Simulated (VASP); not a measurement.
# TlSnCl3 (Pm-3m) in VASP: settings compared, part 2 of 2

VASP 6.6.1. Earlier steps stand in the parts before.

### 4 Single point, r2SCAN+rVV10

This run uses another cell than the first one, of 32.77 Å³/atom.

File POSCAR:

```
TlSnCl3
1.0
    5.4721018335      0.0000000000      0.0000000000
    0.0000000000      5.4721018335      0.0000000000
    0.0000000000      0.0000000000      5.4721018335
Tl Sn Cl
1 1 3
Direct
    0.0000000000      0.0000000000      0.0000000000
    0.5000000000      0.5000000000      0.5000000000
    0.5000000000      0.5000000000      0.0000000000
    0.5000000000      0.0000000000      0.5000000000
    0.0000000000      0.5000000000      0.5000000000
```

File INCAR.step1:

```
PREC     = Accurate       # precision mode
ENCUT    = 520            # plane-wave cutoff, eV
ISMEAR   = -1             # smearing method
SIGMA    = 0.03           # smearing width, eV
LREAL    = False          # projectors in reciprocal space
LASPH    = True           # aspherical terms in the spheres
NELM     = 100            # most SCF steps
NBANDS   = 32             # bands
GGA      = PE             # functional
ALGO     = Normal         # electronic algorithm
EDIFF    = 1E-4           # SCF threshold, eV
LWAVE    = True           # write WAVECAR
LCHARG   = False          # write CHGCAR
```

File INCAR.step2:

```
PREC     = Accurate       # precision mode
ENCUT    = 520            # plane-wave cutoff, eV
EDIFF    = 1E-6           # SCF threshold, eV
ISMEAR   = -1             # smearing method
SIGMA    = 0.03           # smearing width, eV
LREAL    = False          # projectors in reciprocal space
LASPH    = True           # aspherical terms in the spheres
NELM     = 100            # most SCF steps
ALGO     = Normal         # electronic algorithm
ISIF     = 2              # what is computed and relaxed
LWAVE    = False          # write WAVECAR
LCHARG   = False          # write CHGCAR
METAGGA  = R2SCAN         # meta-GGA
LMIXTAU  = True         
LUSE_VDW = True         
IVDW_NL  = 2            
BPARAM   = 11.95        
CPARAM   = 0.0093       
NBANDS   = 32             # bands
ISTART   = 1
```

File KPOINTS:

```
Automatic mesh
0
Gamma
  4 4 4
```

Command:

```
$ cat potpaw_PBE.64/Tl_d/POTCAR potpaw_PBE.64/Sn_d/POTCAR potpaw_PBE.64/Cl/POTCAR > POTCAR
$ cp INCAR.step1 INCAR
$ mpirun -np 1 vasp_std > vasp.out
$ cp INCAR.step2 INCAR
$ mpirun -np 1 vasp_std > vasp.out
```

It took 2.1 min on 1 thread of Intel Xeon 6975P-C (Granite Rapids), shared host; peak memory 0.57 GiB.

It converged, with:

* Free energy: -99.8789 eV
* Pressure: 0.0 GPa
* Band gap on the k mesh: 0.45 eV (least direct gap 0.74 eV)

Levels at points of the mesh, in eV from the valence-band top:
| k point | band 21 | band 22 | band 23 | band 24 | band 25 | band 26 | band 27 | band 28 |
| --- | --- | --- | --- | --- | --- | --- | --- | --- |
| (0.00, 0.00, 0.00) | -4.46 | -4.43 | -4.43 | -4.43 | 2.24 | 2.24 | 2.24 | 4.53 |
| (0.50, 0.00, 0.00) | -4.47 | -4.39 | -4.39 | -2.63 | 0.45 | 1.74 | 1.74 | 1.87 |
| (0.50, 0.50, 0.00) | -4.63 | -4.63 | -3.94 | -1.26 | 1.08 | 1.08 | 1.30 | 1.54 |
| (0.50, 0.50, 0.50) | -3.94 | -3.94 | -3.94 | 0.00 | 0.74 | 0.74 | 0.74 | 1.94 |

Caveat: the PAW data sets were made with another functional, which shifts forces and pressure a little; spin-orbit coupling is left out, which moves the levels of the heavy elements.

### 5 Relaxation of cell and atoms, r2SCAN+rVV10

Changes to POSCAR since step 4:

```diff
@@ -2,5 +2,5 @@
 1.0
-    5.4721018335      0.0000000000      0.0000000000
-    0.0000000000      5.4721018335      0.0000000000
-    0.0000000000      0.0000000000      5.4721018335
+    5.4660339612      0.0000000000      0.0000000000
+    0.0000000000      5.4660339612      0.0000000000
+    0.0000000000      0.0000000000      5.4660339612
 Tl Sn Cl
```

File INCAR.step1:

```
ALGO = Normal
EDIFF = 1E-4
ENCUT = 600
GGA = PE
ISMEAR = -1
LASPH = True
LCHARG = False
LREAL = False
LWAVE = True
NELM = 100
PREC = Accurate
SIGMA = 0.03
```

File INCAR.step2:

```
ALGO = Normal
BPARAM = 11.95
CPARAM = 0.0093
EDIFF = 1E-7
EDIFFG = -0.01
ENCUT = 600
IBRION = 2
ISIF = 3
ISMEAR = -1
ISTART = 1
IVDW_NL = 2
LASPH = True
LCHARG = False
LMIXTAU = True
LREAL = False
LUSE_VDW = True
LWAVE = False
METAGGA = R2SCAN
NELM = 100
NSW = 100
PREC = Accurate
SIGMA = 0.03
```

File KPOINTS:

```
k-points
0
Gamma
  4 4 4
```

Command:

```
$ cat potpaw_PBE.64/Tl_d/POTCAR potpaw_PBE.64/Sn_d/POTCAR potpaw_PBE.64/Cl/POTCAR > POTCAR
$ cp INCAR.step1 INCAR
$ mpirun -np 1 vasp_std > vasp.out
$ cp INCAR.step2 INCAR
$ mpirun -np 1 vasp_std > vasp.out
```

It took 6.2 min on 1 thread of Intel Xeon 6975P-C (Granite Rapids), shared host; peak memory 0.78 GiB.

The run converged. Its results:

| Quantity | Value |
| --- | --- |
| Free energy | -99.8829 eV |
| Relaxed volume | 32.85 Å³/atom |
| Relaxed cell | a = 5.476 Å, b = 5.476 Å, c = 5.476 Å, α = 90.00°, β = 90.00°, γ = 90.00° |
| Space group after relaxing (to 0.1 Å) | Pm-3m (No. 221) |
| Energy gained by relaxing | 0.1 meV/atom |
| Ionic steps | 2 |
| Pressure after relaxing | 0.0 GPa |
| Band gap on the k mesh | 0.47 eV (least direct gap 0.76 eV) |

Step by step:
```
step  energy change (eV)  largest force (eV/Å)  pressure (GPa)  volume (Å³)
   1              0.0000                0.0000            0.19       163.31
   2             -0.0006                0.0000            0.03       164.25
```

Final structure:
```yaml
crystal:
  lattice:
    - [5.47645, 0.00000, 0.00000]
    - [0.00000, 5.47645, 0.00000]
    - [0.00000, 0.00000, 5.47645]
  atoms:
    - { symbol: Tl, position: [0.00000, 0.00000, 0.00000] }
    - { symbol: Sn, position: [0.50000, 0.50000, 0.50000] }
    - { symbol: Cl, position: [0.50000, 0.50000, 0.00000] }
    - { symbol: Cl, position: [0.50000, 0.00000, 0.50000] }
    - { symbol: Cl, position: [0.00000, 0.50000, 0.50000] }
```

Levels at points of the mesh, in eV from the valence-band top:
```csv
k point,band 20,band 21,band 22,band 23,band 24,band 25,band 26,band 27,band 28
"(0.00, 0.00, 0.00)",-4.43,-4.43,-4.40,-4.40,-4.40,2.26,2.26,2.26,4.55
"(0.50, 0.00, 0.00)",-4.50,-4.45,-4.37,-4.37,-2.62,0.47,1.76,1.76,1.88
"(0.50, 0.50, 0.00)",-4.73,-4.60,-4.60,-3.91,-1.26,1.09,1.09,1.32,1.55
"(0.50, 0.50, 0.50)",-4.72,-3.91,-3.91,-3.91,0.00,0.76,0.76,0.76,1.96
```

Caveat: the PAW data sets were made with another functional, which shifts forces and pressure a little; spin-orbit coupling is left out, which moves the levels of the heavy elements. A k mesh can miss the band edges.

### 6 Overview

```csv
task,level,cell,cutoff (eV),gap on the mesh (eV),pressure (GPa),relaxed volume (Å³/atom)
single point,PBEsol,"a = 5.466 Å, 5 atoms",520,0.34,0.0,-
relaxation of cell and atoms,PBEsol,"relaxed from a = 4.778 Å, 5 atoms",600,0.33,0.0,32.63
single point,r2SCAN+rVV10,"a = 5.472 Å, 5 atoms",520,0.45,0.0,-
relaxation of cell and atoms,r2SCAN+rVV10,"relaxed from a = 5.466 Å, 5 atoms",600,0.47,0.0,32.85
```

Alike in all rows: potentials or basis VASP PAW PBE potentials, release 64 (Tl_d, Sn_d, Cl); no spin polarisation; k mesh 4 × 4 × 4; smearing fermi-dirac 0.03 eV.

Caveats: the PAW data sets were made with another functional, which shifts forces and pressure a little; spin-orbit coupling is left out, which moves the levels of the heavy elements; the volume moved by over 15 % at a fixed basis, so the end points are rough (at least some runs).

Total energies depend on the potentials used, so only differences within one code and one set of settings carry meaning.
